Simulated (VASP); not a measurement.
Data:

```xyz
2
Lattice="0.0000 3.1358 3.1358 3.1358 0.0000 3.1358 3.1358 3.1358 0.0000" Properties=species:S:1:pos:R:3 pbc="T T T"
Hg     0.0000     0.0000     0.0000
Se     1.5679     1.5679     1.5679
```

Level of theory: PW91 GGA, VASP's PBE PAW potentials (set 64) (plane waves; VASP 6.6.1). Numerical set-up: 520 eV cut-off, 11×11×11 Γ-centred mesh, tetrahedra with Blöchl corrections, potentials Hg Se.

Unless said otherwise, spin-orbit coupling is left out, though it shifts the bands of the heavy elements here.

Question: Predict the energy per atom (σ→0), band gap (on the k-mesh) with the smallest direct gap where there is one.

Answer: 
```
Item                                                         Value
------------------------  ----------------------------------------
band gap (on the k-mesh)  none (metal, semimetal or under 0.01 eV)
energy per atom (σ→0)                               -2.076 eV/atom
```

The absolute energy has meaning only against runs of the same code, potentials and settings.

The compound is HgSe in the zinc blende structure. It was relaxed first, which changed the volume by +10 %.
